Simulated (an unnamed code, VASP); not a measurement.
## BiAs in VASP and in the unnamed code

The input INCAR:

```
SYSTEM = BiAs
ALGO = Normal
EDIFF = 1E-6
EDIFFG = -0.005
ENCUT = 600
GGA = PS
IBRION = 2
ISIF = 3
ISMEAR = -1
LASPH = .True.
LCHARG = .False.
LREAL = .False.
LWAVE = .False.
NELM = 100
NSW = 60
PREC = Accurate
SIGMA = 0.08
```

Contents of KPOINTS:

```
k-points
0
Gamma
  12 12 12
  0 0 0
```

File POSCAR:

```
BiAs
1.0
    3.2421526358      0.0000000000      0.0000000000
    0.0000000000      3.2421526358      0.0000000000
    0.0000000000      0.0000000000      3.2421526358
Bi As
1 1
Direct
    0.0000000000      0.0000000000      0.0000000000
    0.5000000000      0.5000000000      0.5000000000
```

Input for the unnamed code:

```yaml
crystal:
  lattice:
    - [3.2421526358, 0.0, 0.0]
    - [0.0, 3.2421526358, 0.0]
    - [0.0, 0.0, 3.2421526358]
  atoms:
    - { symbol: Bi, position: [0.0, 0.0, 0.0] }
    - { symbol: As, position: [0.5, 0.5, 0.5] }
kpoints:
  mp_grid: { grid: [12, 12, 12] }
scf:
  occupations: { method: fermi_dirac, width: 0.08 }
hamiltonian:
  xc: pbesol
  pseudopotentials: { kind: paw }
output:
  forces: true
  stress: true
relax:
  f_tol: 0.005
  max_steps: 40
  cell: {}
```

Alike in both runs: task relaxation of cell and atoms; functional PBEsol; k mesh 12 × 12 × 12; occupations fermi-dirac, width 0.08 eV; no spin polarisation.

|  | VASP | unnamed code |
| --- | --- | --- |
| version | VASP 6.6.1 | unnamed code |
| potentials or method | VASP PAW PBE potentials, release 64 (Bi_d, As) | PAW with the unnamed code's default frozen-core files, scalar-relativistic |
| plane-wave cutoff (eV) | 600 | 420 |
| valence electrons in the cell | 20 | 30 |

VASP gave:

- relaxed volume (Å³/atom): 23.94
- relaxed cell length with the largest relative difference (Å): 3.631
- energy change over the relaxation (meV/atom): -870

Problem. Estimate the unnamed code's values.

Solution. Relaxed volume (Å³/atom): 23.91; relaxed cell length with the largest relative difference (Å): 3.630; energy change over the relaxation (meV/atom): -859.

The two sets of potentials don't hold the same shells in valence.

Caveats: the volume moved by over 15 % (VASP); the PAW data sets were made with another functional, which shifts forces and pressure a little (VASP).

How long it took:

|  | VASP | unnamed code |
| --- | --- | --- |
| wall time | not given | 32 s |
| run on | 1 core | 1 thread |
| processor | Intel Xeon Platinum 8259CL (Skylake/Cascade Lake) | Arm Neoverse V1 |
| launch command | `mpirun -np 1 vasp_std > vasp.out` | `dft run input.yaml --threads 1 --pin off --max-ram 2048MiB --backend cpu --events-out ev --progress --plain --runs-dir out` |

Each run was timed once on a host shared with other jobs, which can slow it. The unnamed code's time covers its whole relaxation, of 9 steps. The unnamed code was a development build.
